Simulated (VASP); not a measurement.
A convergence study with VASP on Si (diamond): a few settings are varied, all else stays as given below, so the limit is that of these other settings. The cell's lengths are 1 % over those of the tabulated start and one atom is moved, so it is off equilibrium.

```
Si
1.0
    0.00000     2.74266     2.74266
    2.74266     0.00000     2.74266
    2.74266     2.74266     0.00000
Si
2
Direct
  0.00000   0.00000   0.00000
  0.23895   0.26105   0.26105
```

The numbers are results of LDA (Ceperley-Alder, Perdew-Zunger), VASP's LDA PAW potentials (set 64) (plane waves; VASP), not measurements. The last row used: ADDGRID = .TRUE., 500 eV cut-off, 9×9×9 Γ-centred mesh, Gaussian smearing of 0.050 eV, potentials Si.

Gaps are read on the run's mesh, which can miss a band edge.

```
setting                                         E (eV/atom)  pressure (GPa)  largest force (eV/Å)  gap on the mesh (eV)  plane waves
----------------------------------------------  -----------  --------------  --------------------  --------------------  -----------
ADDGRID = unset, ENCUT = 200, PREC = Low            -5.9101           -4.04                 0.748                 0.198          283
ADDGRID = unset, ENCUT = 200, PREC = Normal         -5.9100           -4.03                 0.750                 0.198          283
ADDGRID = .TRUE., ENCUT = 200, PREC = Normal        -5.9100           -4.04                 0.750                 0.198          283
ADDGRID = unset, ENCUT = 200, PREC = Accurate       -5.9100           -4.04                 0.750                 0.198          283
ADDGRID = .TRUE., ENCUT = 200, PREC = Accurate      -5.9100           -4.04                 0.750                 0.198          283
ADDGRID = unset, ENCUT = 300, PREC = Low            -5.9327           -3.98                 0.751                 0.195          531
ADDGRID = unset, ENCUT = 300, PREC = Normal         -5.9326           -3.97                 0.752                 0.195          531
ADDGRID = .TRUE., ENCUT = 300, PREC = Normal        -5.9326           -3.97                 0.752                 0.195          531
ADDGRID = unset, ENCUT = 300, PREC = Accurate       -5.9325           -3.97                 0.752                 0.195          531
ADDGRID = .TRUE., ENCUT = 300, PREC = Accurate      -5.9325           -3.97                 0.752                 0.195          531
ADDGRID = unset, ENCUT = 400, PREC = Low            -5.9357           -3.87                 0.748                 0.192          759
ADDGRID = unset, ENCUT = 400, PREC = Normal         -5.9357           -3.87                 0.749                 0.192          759
ADDGRID = .TRUE., ENCUT = 400, PREC = Normal        -5.9357           -3.87                 0.749                 0.192          759
ADDGRID = unset, ENCUT = 400, PREC = Accurate       -5.9357           -3.87                 0.749                 0.192          759
ADDGRID = .TRUE., ENCUT = 400, PREC = Accurate      -5.9357           -3.87                 0.749                 0.192          759
ADDGRID = unset, ENCUT = 500, PREC = Low                ___           -3.87                 0.749                 0.192         1067
ADDGRID = unset, ENCUT = 500, PREC = Normal         -5.9358           -3.87                 0.749                 0.192         1067
ADDGRID = .TRUE., ENCUT = 500, PREC = Normal        -5.9358           -3.87                 0.749                 0.192         1067
ADDGRID = unset, ENCUT = 500, PREC = Accurate       -5.9358           -3.87                 0.749                 0.192         1067
ADDGRID = .TRUE., ENCUT = 500, PREC = Accurate      -5.9358           -3.87                 0.749                 0.192         1067
```

### Question
Fill in the missing entries.

### Answer

- ADDGRID = unset, ENCUT = 500, PREC = Low, E (eV/atom): -5.9359

Left out are rungs that failed or repeat a setting and relaxations that didn't move; long series are thinned to 24 rows.

The compound is Si in the diamond structure. The cell was not relaxed at this level, it is distorted from the ideal structure.
